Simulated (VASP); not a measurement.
**Ni (relaxed from the bcc structure, space group Im-3m): computed properties**

Calculation: r2SCAN meta-GGA, VASP's PBE PAW potentials (set 64) (plane waves; VASP 6.6.1).

| Item | Value |
|---|---|
| space group | Im-3m (229) |
| cell | a = b = c = 2.764 Å, α = β = γ = 90.00° |
| volume per atom | 10.56 Å^3/atom |
| band gap (over mesh and band path) | none (metal, semimetal or under 0.01 eV) |
| moment per primitive cell (one atom), ferromagnetic | 0.60 μB |
| density | 9.23 g/cm³ |

```yaml
crystal:
  lattice:
    - [-1.38213, 1.38213, 1.38213]
    - [1.38213, -1.38213, 1.38213]
    - [1.38213, 1.38213, -1.38213]
  atoms:
    - { symbol: Ni, position: [0.00000, 0.00000, 0.00000], spin: 0.7 }
```

The structure was generated: Ni was put into the bcc type (Im-3m), which need not be its known phase. It was relaxed first. Symmetry was kept, so distortions that lower it aren't found.
